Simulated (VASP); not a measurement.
All values below come from PBE GGA with D3 dispersion (Becke-Johnson damping), VASP's PBE PAW potentials (set 64) (plane waves; VASP).

Input for VASP

File POSCAR:
```
C on Ni
1
    2.4600000000     0.0000000000     0.0000000000
   -1.2300000000     2.1304220000     0.0000000000
    0.0000000000     0.0000000000    23.9968190000
Ni C
4 2
Direct
  0.0000000000   0.0000000000   0.3141997606
  0.6666670000   0.3333330000   0.3979784166
  0.3333330000   0.6666670000   0.4811169812
  1.0000000000   0.0000000000   0.5645303134
  0.3333330000   0.6666670000   0.6877463524
  0.0000000000   0.0000000000   0.6876471757
```

### INCAR
```
SYSTEM = C on Ni
PREC = Normal; ENCUT = 450; LREAL = Auto
LASPH = .TRUE.; SYMPREC = 1E-4
EDIFF = 1E-6; NELM = 100; NELMIN = 4
ALGO = Normal; LMAXMIX = 4
ISMEAR = 1; SIGMA = 0.1
GGA = PE; IVDW = 12
MAGMOM = 0.7 0.7 0.7 0.7 0.0 0.0
ISPIN = 2
LWAVE = .FALSE.; LCHARG = .FALSE.; LORBIT = 11
LVHAR = .TRUE.
DIPOL = 0.5 0.5 0.5
LDIPOL = .TRUE.; IDIPOL = 3
```

KPOINTS:
```
kpoints
0
Gamma
11 11 1
0 0 0
```

POTCAR, in this order: Ni C (PBE.64 set). Program: vasp_std. Read from the step before: WAVECAR.

Output of the run:

OSZICAR:
```
       N       E                     dE             d eps       ncg     rms          rms(c)
DAV:   1    -0.390353598957E+02   -0.39035E+02   -0.42951E-02  2919   0.308E+00    0.173E+00
DAV:   2    -0.427103386005E+02   -0.36750E+01   -0.15605E+01  2538   0.653E+01    0.271E+01
DAV:   3    -0.390364240524E+02    0.36739E+01   -0.90968E+00  2466   0.442E+01    0.336E+00
DAV:   4    -0.390345885271E+02    0.18355E-02   -0.19555E-01  2221   0.533E+00    0.195E+00
DAV:   5    -0.390472488342E+02   -0.12660E-01   -0.11219E-01  2338   0.668E+00    0.296E+00
DAV:   6    -0.390166473193E+02    0.30602E-01   -0.13979E-01  2266   0.642E+00    0.831E-01
DAV:   7    -0.390202630456E+02   -0.36157E-02   -0.41817E-02  2911   0.198E+00    0.132E+00
DAV:   8    -0.390225058875E+02   -0.22428E-02   -0.38625E-03  2004   0.102E+00    0.104E+00
DAV:   9    -0.390256214977E+02   -0.31156E-02   -0.14368E-02  2709   0.204E+00    0.206E-01
DAV:  10    -0.390260201842E+02   -0.39869E-03   -0.19827E-03  2027   0.415E-01    0.133E-01
DAV:  11    -0.390261724675E+02   -0.15228E-03   -0.13474E-04  2163   0.142E-01    0.104E-01
DAV:  12    -0.390262617820E+02   -0.89314E-04   -0.47340E-04  2705   0.211E-01    0.793E-02
DAV:  13    -0.390263673359E+02   -0.10555E-03   -0.30463E-05  2136   0.791E-02    0.594E-02
DAV:  14    -0.390263997636E+02   -0.32428E-04   -0.15663E-05  1949   0.374E-02    0.505E-02
DAV:  15    -0.390263660710E+02    0.33693E-04   -0.99037E-06  1588   0.399E-02    0.275E-02
DAV:  16    -0.390263420756E+02    0.23995E-04   -0.37860E-06  1502   0.205E-02    0.170E-02
DAV:  17    -0.390263333778E+02    0.86978E-05   -0.11073E-06  1182   0.120E-02    0.136E-02
DAV:  18    -0.390263514334E+02   -0.18056E-04   -0.57787E-07  1120   0.911E-03    0.108E-02
DAV:  19    -0.390263959678E+02   -0.44534E-04   -0.22210E-06  1311   0.107E-02    0.535E-03
DAV:  20    -0.390264152399E+02   -0.19272E-04   -0.85607E-07  1199   0.647E-03    0.402E-03
DAV:  21    -0.390264255978E+02   -0.10358E-04   -0.48568E-07  1166   0.472E-03    0.275E-03
DAV:  22    -0.390264312754E+02   -0.56776E-05   -0.34588E-07  1158   0.476E-03    0.495E-04
DAV:  23    -0.390264328712E+02   -0.15957E-05   -0.14916E-07  1124   0.284E-03    0.829E-04
DAV:  24    -0.390264331828E+02   -0.31164E-06   -0.35332E-08  1056   0.190E-03
   1 F= -.40826723E+02 E0= -.40828081E+02  d E =0.407560E-02  mag=     2.5198
```

### OUTCAR
```
------------------------ aborting loop because EDIFF is reached ----------------------------------------
 Edisp (eV)   -1.80029
  FORCE on cell =-STRESS in cart. coord.  units (eV):
  Direction    XX          YY          ZZ          XY          YZ          ZX
  --------------------------------------------------------------------------------------
  Total      -0.64845    -0.64845     0.09003     0.00000     0.00000    -0.00000
  in kB      -8.26099    -8.26098     1.14692     0.00000     0.00000    -0.00000
  external pressure =       -5.13 kB  Pullay stress =        0.00 kB
  volume of cell :      125.76
      direct lattice vectors                 reciprocal lattice vectors
     2.460000000  0.000000000  0.000000000     0.406504065  0.234695286  0.000000000
    -1.230000000  2.130422000  0.000000000     0.000000000  0.469390571  0.000000000
     0.000000000  0.000000000 23.996819000     0.000000000  0.000000000  0.041672190
 POSITION                                       TOTAL-FORCE (eV/Angst)
 -----------------------------------------------------------------------------------
      0.00000      0.00000      7.53979         0.000000      0.000000      0.000396
      1.23000      0.71014      9.55022         0.000000      0.000000     -0.020353
     -0.00000      1.42028     11.54528         0.000000      0.000000     -0.000172
      0.00000      0.00000     13.54693         0.000000      0.000000     -0.012625
     -0.00000      1.42028     16.50372         0.000000     -0.000000      0.021222
      0.00000      0.00000     16.50134        -0.000000      0.000000      0.011532
 -----------------------------------------------------------------------------------
    total drift:                                0.000229     -0.000135     -0.030002
  FREE ENERGIE OF THE ION-ELECTRON SYSTEM (eV)
  ---------------------------------------------------
  free  energy   TOTEN  =       -40.8267226105 eV

  energy  without entropy=      -40.8307982145  energy(sigma->0) =      -40.82808115

 total charge

# of ion       s       p       d       tot
------------------------------------------
    1        0.502   0.402   8.316   9.220
    2        0.508   0.526   8.333   9.367
    3        0.508   0.528   8.335   9.371
    4        0.502   0.410   8.334   9.246
    5        0.868   1.790   0.000   2.657
    6        0.867   1.794   0.000   2.660
--------------------------------------------------
tot          3.754   5.449  33.318  42.521

 magnetization (x)

# of ion       s       p       d       tot
------------------------------------------
    1       -0.005  -0.026   0.689   0.657
    2       -0.007  -0.029   0.688   0.651
    3       -0.008  -0.028   0.681   0.646
    4       -0.005  -0.026   0.658   0.626
    5        0.000   0.001   0.000   0.001
    6       -0.000  -0.004   0.000  -0.004
--------------------------------------------------
tot         -0.025  -0.112   2.715   2.577
```
(Selected blocks of OUTCAR.)

At this cut-off the stress carries a Pulay error, which pulls relaxed volumes low.

The cell is a graphene sheet on a close-packed nickel slab, on one in-plane lattice. One carbon atom sits over a nickel atom of the top layer, the other over one of the layer below (top-hcp registry), and the sheet lies at van der Waals distance. This isn't the ground state of graphene on nickel, which is the closely bound top-fcc registry.
